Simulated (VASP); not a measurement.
OSZICAR of a VASP run on Cu (fcc):

OSZICAR:
```
       N       E                     dE             d eps       ncg     rms          rms(c)
DAV:   1     0.319897284180E+02    0.31990E+02   -0.56353E+03  3718   0.209E+03
DAV:   2    -0.403728525408E+01   -0.36027E+02   -0.33917E+02  3539   0.192E+02
DAV:   3    -0.442283177866E+01   -0.38555E+00   -0.38495E+00  4219   0.287E+01
DAV:   4    -0.442524942341E+01   -0.24176E-02   -0.24174E-02  4164   0.197E+00
DAV:   5    -0.442527418970E+01   -0.24766E-04   -0.24767E-04  4063   0.168E-01    0.781E+00
DAV:   6    -0.372250381690E+01    0.70277E+00   -0.13410E+01  3681   0.899E+01    0.272E+00
DAV:   7    -0.349657270629E+01    0.22593E+00   -0.16923E+00  3720   0.315E+01    0.790E-01
DAV:   8    -0.347725428916E+01    0.19318E-01   -0.11026E-02  5193   0.154E+00    0.154E-01
DAV:   9    -0.347681316687E+01    0.44112E-03   -0.27776E-03  3977   0.117E+00    0.299E-02
DAV:  10    -0.347681919502E+01   -0.60281E-05   -0.29626E-05  4595   0.105E-01    0.859E-03
DAV:  11    -0.347681684412E+01    0.23509E-05   -0.96221E-07  2147   0.230E-02    0.111E-03
DAV:  12    -0.347681662448E+01    0.21964E-06   -0.81959E-08  1882   0.496E-03
   1 F= -.71167709E+00 E0= -.71176924E+00  d E =-.711677E+00
```

Question: Which electronic solver shows in the log?

Answer: It is blocked Davidson (ALGO = Normal, or the opening steps of other solvers). The INCAR had ALGO = Normal.

Question: Can the final energy be trusted as converged?

Answer: The run converged. It stopped with EDIFF = 1E-6, NELM = 100, NSW = 40 and EDIFFG = -0.02 after 1 ionic step (PBE GGA, plane waves, VASP's PBE PAW potentials (set 64)).

The compound is Cu in the fcc structure. It was relaxed first under an external pressure of 45 GPa, and this run keeps that pressure (PSTRESS = 450, in kbar). F and E0 in the last line therefore include the pV term: they are enthalpies, and lie above the energy of the last electronic step, which leaves it out.
